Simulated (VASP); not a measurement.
Output of a VASP run:

### OSZICAR
```
       N       E                     dE             d eps       ncg     rms          rms(c)
DAV:   1     0.476818962416E+02    0.47682E+02   -0.75273E+03    96   0.109E+03
DAV:   2    -0.187916928538E+02   -0.66474E+02   -0.58679E+02   136   0.215E+02
DAV:   3    -0.217375074253E+02   -0.29458E+01   -0.29299E+01   124   0.432E+01
DAV:   4    -0.218680142033E+02   -0.13051E+00   -0.13045E+00   128   0.799E+00
DAV:   5    -0.218685746240E+02   -0.56042E-03   -0.56042E-03   120   0.631E-01    0.281E+01
DAV:   6    -0.182410038017E+02    0.36276E+01   -0.20692E+01   104   0.293E+01    0.316E+01
DAV:   7    -0.180458217124E+02    0.19518E+00   -0.13115E+00   112   0.869E+00    0.227E+01
DAV:   8    -0.180908001418E+02   -0.44978E-01   -0.58770E-01   136   0.589E+00    0.660E+00
DAV:   9    -0.180161161111E+02    0.74684E-01   -0.41502E-01   104   0.402E+00    0.104E+00
DAV:  10    -0.180112967114E+02    0.48194E-02   -0.26010E-02   104   0.123E+00    0.284E-01
DAV:  11    -0.180115675021E+02   -0.27079E-03   -0.28442E-03   104   0.381E-01    0.147E-01
DAV:  12    -0.180115299878E+02    0.37514E-04   -0.42548E-04   116   0.143E-01    0.350E-02
DAV:  13    -0.180115266481E+02    0.33397E-05   -0.86616E-06   112   0.280E-02    0.127E-02
DAV:  14    -0.180115257291E+02    0.91899E-06   -0.12173E-05   108   0.229E-02    0.757E-03
DAV:  15    -0.180115258280E+02   -0.98854E-07   -0.27065E-07    48   0.552E-03
   1 F= -.18011526E+02 E0= -.18005412E+02  d E =-.122270E-01
```

### OUTCAR
```
------------------------ aborting loop because EDIFF is reached ----------------------------------------
  FORCE on cell =-STRESS in cart. coord.  units (eV):
  Direction    XX          YY          ZZ          XY          YZ          ZX
  --------------------------------------------------------------------------------------
  Total       -1.5128112     -1.5128112     -1.5128112     -0.0000000     -0.0000000      0.0000000
  in kB      -78.3393860    -78.3393860    -78.3393860     -0.0000000     -0.0000000      0.0000000
  external PRESSURE =     -78.3393860 kB  Pullay stress =       0.0000000 kB
  volume of cell :       30.94
      direct lattice vectors                 reciprocal lattice vectors
     0.000000000  2.491696000  2.491696000    -0.200666534  0.200666534  0.200666534
     2.491696000  0.000000000  2.491696000     0.200666534 -0.200666534  0.200666534
     2.491696000  2.491696000  0.000000000     0.200666534  0.200666534 -0.200666534
 POSITION                                       TOTAL-FORCE (eV/Angst)
 -----------------------------------------------------------------------------------
      0.00000      0.00000      0.00000         0.000000      0.000000      0.000000
      2.49170      2.49170      2.49170        -0.000000     -0.000000     -0.000000
 -----------------------------------------------------------------------------------
    total drift:                                0.000000     -0.000000     -0.000000
  FREE ENERGIE OF THE ION-ELECTRON SYSTEM (eV)
  ---------------------------------------------------
  free  energy   TOTEN  =       -18.0115258280 eV

  energy  without entropy=      -17.9992988063  energy(sigma->0) =      -18.00541232
```
(Selected blocks of OUTCAR.)

**POSCAR**
```
YN
1
    0.0000000000     2.4916960000     2.4916960000
    2.4916960000     0.0000000000     2.4916960000
    2.4916960000     2.4916960000     0.0000000000
Y N
1 1
Direct
  0.0000000000   0.0000000000   0.0000000000
  0.5000000000   0.5000000000   0.5000000000
```

### Question
Reconstruct the remaining input files.

### Answer
One answer among several that fit: the input of the run itself, PBE GGA, plane waves, VASP's PBE PAW potentials (set 64).

File KPOINTS:
```
Automatic
0
G
 3 3 3
0 0 0
```

### INCAR
```
SYSTEM = YN
PREC = Accurate
ENCUT = 400
EDIFF = 1E-6
NELM = 100
ALGO = Normal
LREAL = .FALSE.
LASPH = .TRUE.
ISMEAR = 0
SIGMA = 0.272
GGA = PE
LMAXMIX = 4
LWAVE = .FALSE.
LCHARG = .FALSE.
ISIF = 2
```

POTCAR, in this order: Y_sv N (PBE.64 set). Program: vasp_std.

At this cut-off the stress carries a Pulay error, which pulls relaxed volumes low.

The structure comes from a computed database's YN entry; how it stands against other phases isn't given here. The cell was not relaxed at this level. The k-mesh is coarse (spacing up to 0.73 per Å, 2π included), so the numbers may not be converged in it. The run is one of a series of settings (KPOINTS 3×3×3 Γ-centred mesh against the base run), some of them coarse on purpose.
